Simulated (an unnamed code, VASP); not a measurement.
BeH3F: VASP beside the unnamed code

Contents of INCAR:

```
PREC = Accurate
ENCUT = 520
EDIFF = 1E-6
ISMEAR = -1
SIGMA = 0.1
LREAL = F
LASPH = T
NELM = 100
ALGO = Fast
ISIF = 2
LWAVE = F
LCHARG = F
GGA = PE
NBANDS = 23
```

Contents of KPOINTS:

```
regular mesh
0
Gamma
  7 5 4
```

The input POSCAR:

```
BeH3F
1.0
    4.1419030000      0.0000000000      0.0000000000
    0.0000000000      4.8237010000      0.0000000000
   -1.9668620000      0.0000000000      6.0641840000
H F Be
6 2 2
Direct
    0.9070000000      0.2500000000      0.6392000000
    0.0930000000      0.7500000000      0.3608000000
    0.6969000000      0.4513000000      0.8276000000
    0.3031000000      0.9513000000      0.1724000000
    0.3031000000      0.5487000000      0.1724000000
    0.6969000000      0.0487000000      0.8276000000
    0.1822000000      0.7500000000      0.7690000000
    0.8178000000      0.2500000000      0.2310000000
    0.7610000000      0.2500000000      0.7614000000
    0.2390000000      0.7500000000      0.2386000000
```

Input for the unnamed code:

```yaml
crystal:
  lattice:
    - [4.141903, 0.0, 0.0]
    - [0.0, 4.823701, 0.0]
    - [-1.966862, 0.0, 6.064184]
  atoms:
    - { symbol: H, position: [0.907, 0.25, 0.6392] }
    - { symbol: H, position: [0.093, 0.75, 0.3608] }
    - { symbol: F, position: [0.1822, 0.75, 0.769] }
    - { symbol: F, position: [0.8178, 0.25, 0.231] }
    - { symbol: H, position: [0.6969, 0.4513, 0.8276] }
    - { symbol: H, position: [0.3031, 0.9513, 0.1724] }
    - { symbol: H, position: [0.3031, 0.5487, 0.1724] }
    - { symbol: H, position: [0.6969, 0.0487, 0.8276] }
    - { symbol: Be, position: [0.761, 0.25, 0.7614] }
    - { symbol: Be, position: [0.239, 0.75, 0.2386] }
  symmetry: { tolerance: 0.0003 }
kpoints:
  mp_grid: { grid: [7, 5, 4], shift: [0, 0, 0] }
  band_path:
    path:
      - [0.0, 0.0, 0.0]
      - [0.0, 0.5, 0.0]
      - [0.0, 0.5, 0.5]
      - [0.0, 0.0, 0.5]
      - [0.0, 0.0, 0.0]
      - [-0.5, 0.0, 0.5]
      - [-0.5, 0.5, 0.5]
      - [0.0, 0.5, 0.0]
      - [-0.5, 0.5, 0.0]
    npoints: 6
magnetization:
  spin_polarized: false
scf:
  occupations: { method: fermi_dirac }
  lower_state_search: "off"
  max_iter: 200
hamiltonian:
  pseudopotentials: { kind: paw }
  xc: pbe
basis:
  ecutwfc: 420
  fft_grid_basis: typed
output:
  forces: true
  stress: true
  eigenvalues: true
  bader: true
  populations: true
  elf: true
  write_potential: true
  volumetric_format: npy
  dos:
    e_range: [-12, 8]
    de: 0.05
    projected: { site_lists: { Be: [Be], F: [F], H: [H] } }
checkpoint:
  read: saved_state
```

Alike in both runs: task single point; functional PBE; k mesh 7 × 5 × 4; no spin polarisation.

|  | VASP | unnamed code |
| --- | --- | --- |
| version | VASP 6.6.1 | unnamed code |
| potentials or method | VASP PAW PBE potentials, release 64 (H, F, Be) | PAW plane waves |
| plane-wave cutoff (eV) | 520 | 420 |
| occupations | fermi-dirac, width 0.1 eV | fermi-dirac |
| valence electrons in the cell | 24 | 24 |

The unnamed code gave:

```
pressure (GPa)                                  : 14.8
largest component of the traceless stress (GPa) : 13.64
rms of the force components (eV/Å)              : 2.902
```

Task: Estimate VASP's values.

Result: Pressure (GPa): 14.4; largest component of the traceless stress (GPa): 13.51; rms of the force components (eV/Å): 2.876.

Caveats: forces of over 1 eV/Å show positions far from the minimum, so gaps and moduli don't describe the material at rest.
